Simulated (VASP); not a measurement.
# C4SH4 in VASP: settings compared

Aim: see how the results for C4SH4 move with the level of theory and the settings. Levels: RPBE+D3(BJ), optB86b-vdW. Tasks: single point.

All numbers are computed with VASP 6.6.1; they aren't measurements. Logs are shortened: lines on timing, memory, paths and dates and some standing lists are left out, and cuts for length are marked.

## Step 1: The molecule as given

The cell holds a molecule in a box, 9 atoms: a = 14.657 Å, b = 15.157 Å, c = 15.657 Å, α = 90.00°, β = 90.00°, γ = 90.00°.

## Step 2: Single point, RPBE+D3(BJ)

Contents of INCAR:

```
ALGO = Normal
EDIFF = 1E-6
ENCUT = 400
GGA = RP
ISIF = 2
ISMEAR = 0
ISYM = 0
IVDW = 12
LASPH = True
LCHARG = False
LREAL = False
LWAVE = False
NBANDS = 23
NELM = 80
PREC = Accurate
SIGMA = 0.01
```

Contents of KPOINTS:

```
k-points
0
Gamma
  1 1 1
```

Contents of POSCAR:

```
H4C4S                                   
1.0
   14.6568420615      0.0000000000      0.0000000000
    0.0000000000     15.1568420615      0.0000000000
    0.0000000000      0.0000000000     15.6568420615
  C               S               H             
     4     1     4
Selective dynamics
Direct
     0.5057938058999980    0.5069026910000005    0.5631214570000012   F   F   F
     0.4586770676254857    0.4510265589835574    0.5049505989263923   T   T   T
     0.4733365633051830    0.4743542444996555    0.4211234438815576   T   T   T
     0.5552553432598213    0.5714943980724055    0.5224175767441773   T   T   T
     0.5442514744483123    0.5640146517398367    0.4136095108973717   T   T   T
     0.5033387435848701    0.4997669342981055    0.6323567003403293   T   T   T
     0.4157047396401132    0.3958463685851026    0.5241017872773449   T   T   T
     0.4463569842203433    0.4437739722744350    0.3636844048469060   T   T   T
     0.5973254357549036    0.6227872390220651    0.5506576808914280   T   T   T
```

Potentials or basis: VASP PAW PBE potentials, release 64 (C, S, H).

On the command line:

```sh
cat potpaw_PBE.64/C/POTCAR potpaw_PBE.64/S/POTCAR potpaw_PBE.64/H/POTCAR > POTCAR
mpirun -np 4 vasp_gam > vasp.out
```

OUTCAR:

```text
EDIFF = 1E-6
   ENCUT = 400
   GGA = RP
   ISIF = 2
   ISMEAR = 0
   ISYM = 0
   IVDW = 12
   LASPH = True
   LREAL = False
   NELM = 80
   PREC = Accurate
 IVDW          = 12

 ion  position               nearest neighbor table
   1  0.506  0.507  0.563-   6 1.09   4 1.37   2 1.42
   2  0.459  0.451  0.505-   7 1.09   3 1.38   1 1.42
   3  0.473  0.474  0.421-   8 1.09   2 1.38   5 1.71
   4  0.555  0.571  0.522-   9 1.09   1 1.37   5 1.71
   5  0.544  0.564  0.414-   3 1.71   4 1.71
   6  0.503  0.500  0.632-   1 1.09
   7  0.416  0.396  0.524-   2 1.09
   8  0.446  0.444  0.364-   3 1.09
   9  0.597  0.623  0.551-   4 1.09

IMPORTANT INFORMATION: All symmetrisations will be switched off!
NOSYMM: (Re-)initialisation of all symmetry stuff for point group C_1.

----------------------------------------------------------------------------------------

                                     Primitive cell

  volume of cell :    3478.1900

  direct lattice vectors                    reciprocal lattice vectors
    14.656842062  0.000000000  0.000000000     0.068227521  0.000000000  0.000000000
     0.000000000 15.156842062  0.000000000     0.000000000  0.065976804  0.000000000
     0.000000000  0.000000000 15.656842062     0.000000000  0.000000000  0.063869840

  length of vectors
    14.656842062 15.156842062 15.656842062     0.068227521  0.065976804  0.063869840

  position of ions in fractional coordinates (direct lattice)
     0.505793806  0.506902691  0.563121457
     0.458677068  0.451026559  0.504950599
     0.473336563  0.474354244  0.421123444
     0.555255343  0.571494398  0.522417577
     0.544251474  0.564014652  0.413609511
     0.503338744  0.499766934  0.632356700
     0.415704740  0.395846369  0.524101787
     0.446356984  0.443773972  0.363684405
     0.597325436  0.622787239  0.550657681

  ion indices of the primitive-cell ions
   primitive index   ion index
                 1           1
                 2           2
                 3           3
                 4           4
                 5           5
                 6           6
                 7           7
                 8           8
                 9           9
[... 48 lines left out ...]
   EDIFF  = 0.1E-05   stopping-criterion for ELM
   LREAL  =      F    real-space projection
   EDIFFG = 0.1E-04   stopping-criterion for IOM
   NSW    =      0    number of steps for IOM
   IBRION =     -1    ionic relax: 0-MD 1-quasi-New 2-CG
   NFREE  =      0    steps in history (QN), initial steepest desc. (CG)
   ISIF   =      2    stress and relaxation
   ISYM   =      0    0-nonsym 1-usesym 2-fastsym
   POTIM  = 0.5000    time-step for ionic-motion
   TEBEG  =    0.0;   TEEND  =   0.0 temperature during run
   PSTRESS=    0.0 pullay stress
   NELECT =      26.0000    total number of electrons
   NUPDOWN=      -1.0000    fix difference up-down
   EMIN   =  10.00;   EMAX   =-10.00  energy-range for DOS
   EFERMI =   0.00;   METHOD = LEGACY
   ISMEAR =     0;   SIGMA  =   0.01  broadening in eV -4-tet -1-fermi 0-gaus
   EFERMI_NEDOS =   21; number of points for ismear=-14 and -15
   IALGO  =     38    algorithm
   IMIX   =      4    mixing-type and parameters
     AMIX     =   0.40;   BMIX     =  1.00
     AMIX_MAG =   1.60;   BMIX_MAG =  1.00
  volume/ion in A,a.u.               =     386.47      2608.00
  Fermi-wavevector in a.u.,A,eV,Ry     =   0.320097  0.604895  1.394081  0.102462
  Thomas-Fermi vector in A             =   1.206409
   LORBIT       =      0    0 simple, 1 ext, 2 COOP (PROOUT), +10 PAW based schemes
   GGA     = RP    functional components
   LHFCALC =     F    Hartree Fock is set to
   AEXX    =    0.0000 exact exchange contribution
   IVDW    =    12    specifies the selected vdW correction
   LEPSILON=     F    determine dielectric tensor
   LRPA    =     F    only Hartree local field effects (RPA)
 non-spin polarized calculation
 Gauss-broadening in eV      SIGMA  =   0.01
  energy-cutoff  :      400.00
  volume of cell :     3478.19
 maximum number of plane-waves:     31563
 NGX is ok and might be reduce to    96
   NGX = 47   NGY = 49   NGZ = 51

 number of electron      26.0000000 magnetization

 Free energy of the ion-electron system (eV)
  ---------------------------------------------------
  ext. energy  EPLUGINS =         0.00000000
  ---------------------------------------------------
  free energy    TOTEN  =       -52.98093096 eV

  energy without entropy =      -52.98093096  energy(sigma->0) =      -52.98093096

 E-fermi :  -5.5357     XC(G=0):  -0.4837

 val. band max:       -5.6500834036   @ k =   0.0000   0.0000   0.0000
 cond. band min:      -1.1635708839   @ k =   0.0000   0.0000   0.0000
 fundamental gap:      4.4865125197
 Fermi energy:        -5.5357149296

 k-point     1 :       0.0000    0.0000    0.0000
  band No.  band energies     occupation
      1     -21.8082      2.00000
      2     -18.0713      2.00000
      3     -17.7159      2.00000
      4     -13.7016      2.00000
      5     -13.4370      2.00000
      6     -12.4902      2.00000
[... 16 lines left out ...]
     23       0.6485      0.00000
     24       0.6637      0.00000

------------------------ aborting loop because EDIFF is reached ----------------------------------------

 Edisp (eV)   -1.40659

 E8    (eV) :    -0.6973

  FORCE on cell =-STRESS in cart. coord.  units (eV):
  Direction    XX          YY          ZZ          XY          YZ          ZX
  --------------------------------------------------------------------------------------
  -------------------------------------------------------------------------------------
  Total      -0.57418    -0.37192    -0.18955     0.33446    -0.11983    -0.06444
  in kB      -0.26449    -0.17132    -0.08731     0.15406    -0.05520    -0.02969
  external pressure =       -0.17 kB  Pullay stress =        0.00 kB

 VOLUME and BASIS-vectors are now :
 -----------------------------------------------------------------------------
  energy-cutoff  :      400.00
  volume of cell :     3478.19
      direct lattice vectors                 reciprocal lattice vectors
    14.656842062  0.000000000  0.000000000     0.068227521  0.000000000  0.000000000
     0.000000000 15.156842062  0.000000000     0.000000000  0.065976804  0.000000000
     0.000000000  0.000000000 15.656842062     0.000000000  0.000000000  0.063869840

 POSITION                                       TOTAL-FORCE (eV/Angst)
 -----------------------------------------------------------------------------------
      7.41334      7.68304      8.81670        -0.020888     -0.042732      0.267943
      6.72276      6.83614      7.90593        -0.127070     -0.166638      0.028005
      6.93762      7.18971      6.59346        -0.024715     -0.023621     -0.149268
      8.13829      8.66205      8.17941         0.121423      0.158149     -0.004518
      7.97701      8.54868      6.47582         0.050607      0.070678     -0.095664
      7.37736      7.57489      9.90071        -0.000253      0.001535     -0.027603
      6.09292      5.99978      8.20578        -0.001128     -0.000663     -0.003083
      6.54218      6.72621      5.69415         0.012269      0.015298      0.017563
      8.75490      9.43949      8.62156        -0.010245     -0.012007     -0.033374
 -----------------------------------------------------------------------------------
    total drift:                               -0.000603     -0.000086     -0.000032

  FREE ENERGIE OF THE ION-ELECTRON SYSTEM (eV)
  ---------------------------------------------------
  free  energy   TOTEN  =       -54.3875243336 eV

  energy  without entropy=      -54.3875243336  energy(sigma->0) =      -54.38752433
```

OSZICAR:

```text
N       E                     dE             d eps       ncg     rms          rms(c)
DAV:   1     0.152601872915E+03    0.15260E+03   -0.61555E+03    64   0.485E+02
DAV:   2     0.226754426789E+02   -0.12993E+03   -0.12299E+03    88   0.985E+01
DAV:   3    -0.470164430725E+02   -0.69692E+02   -0.69239E+02    64   0.617E+01
[... 19 lines left out ...]
DAV:  23    -0.529809254080E+02   -0.98197E-05   -0.17505E-07    48   0.208E-03    0.323E-04
DAV:  24    -0.529809276340E+02   -0.22259E-05   -0.50068E-08    48   0.981E-04    0.554E-04
DAV:  25    -0.529809295143E+02   -0.18803E-05   -0.24248E-08    48   0.699E-04    0.166E-04
DAV:  26    -0.529809305993E+02   -0.10850E-05   -0.15132E-08    40   0.474E-04    0.140E-04
DAV:  27    -0.529809309583E+02   -0.35896E-06    0.26864E-09    48   0.271E-04
   1 F= -.54387524E+02 E0= -.54387524E+02  d E =-.881180E-59
```

Run time: 80 s. Hardware: 4 MPI ranks of Intel Xeon Platinum 8559C (Emerald Rapids), shared host; peak memory 0.63 GiB.

What came out:

| Property | Result |
| --- | --- |
| Free energy | -54.3875 eV |
| Largest force | 0.272 eV/Å |
| Gap between the frontier levels | 4.49 eV |
| Dispersion energy per atom | -0.156 eV |

Forces on the atoms (eV/Å):
```
C   -0.021 -0.043  0.268
C   -0.127 -0.167  0.028
C   -0.025 -0.024 -0.149
C    0.121  0.158 -0.005
S    0.051  0.071 -0.096
H    0.000  0.002 -0.028
H   -0.001 -0.001 -0.003
H    0.012  0.015  0.018
H   -0.010 -0.012 -0.033
```

Levels at points of the mesh, in eV from the valence-band top:
| k point | band 11 | band 12 | band 13 | band 14 | band 15 | band 16 |
| --- | --- | --- | --- | --- | --- | --- |
| (0.00, 0.00, 0.00) | -2.56 | -0.39 | 0.00 | 4.49 | 5.22 | 5.37 |

Caveat: the cutoff is under 1.25 times the usual one of these potentials, so pressure, stress and relaxed cells hold a basis-set (Pulay) error; the PAW data sets were made with another functional, which shifts forces and pressure a little.

## Step 3: Single point, optB86b-vdW

Contents of INCAR:

```
AGGAC = 0.0
ALGO = Normal
EDIFF = 1E-6
ENCUT = 400
GGA = MK
ISIF = 2
ISMEAR = 0
ISYM = 0
LASPH = True
LCHARG = False
LREAL = False
LUSE_VDW = True
LWAVE = False
NBANDS = 23
NELM = 80
PARAM1 = 0.1234
PARAM2 = 1.0
PREC = Accurate
SIGMA = 0.01
```

KPOINTS is that of step 2.

POSCAR is that of step 2.

Potentials or basis: VASP PAW PBE potentials, release 64 (C, S, H).

On the command line:

```sh
cat potpaw_PBE.64/C/POTCAR potpaw_PBE.64/S/POTCAR potpaw_PBE.64/H/POTCAR > POTCAR
mpirun -np 4 vasp_gam > vasp.out
```

Wall time 10 min (4 MPI ranks of Intel Xeon Platinum 8559C (Emerald Rapids), shared host); peak memory 1.8 GiB.

Results (log left out):

```yaml
Free_energy: -47.2555 eV
Largest_force: 0.085 eV/Å
Gap_between_the_frontier_levels: 4.47 eV
```

Forces in eV/Å, atoms in the order of the input:
```
C    0.000  0.000 -0.007
C    0.030  0.043 -0.065
C    0.011  0.010  0.084
C   -0.024 -0.031 -0.010
S    0.011  0.015 -0.014
H   -0.003 -0.004  0.026
H   -0.032 -0.042  0.013
H   -0.023 -0.028 -0.038
H    0.030  0.038  0.012
```

Levels at points of the mesh, in eV from the valence-band top:
```
           k point  band 10  band 11  band 12  band 13  band 14  band 15  band 16  band 17
(0.00, 0.00, 0.00)    -3.50    -2.54    -0.37     0.00     4.47     5.09     5.32     5.74
```

Caveat: the cutoff is under 1.25 times the usual one of these potentials, so pressure, stress and relaxed cells hold a basis-set (Pulay) error; the PAW data sets were made with another functional, which shifts forces and pressure a little.
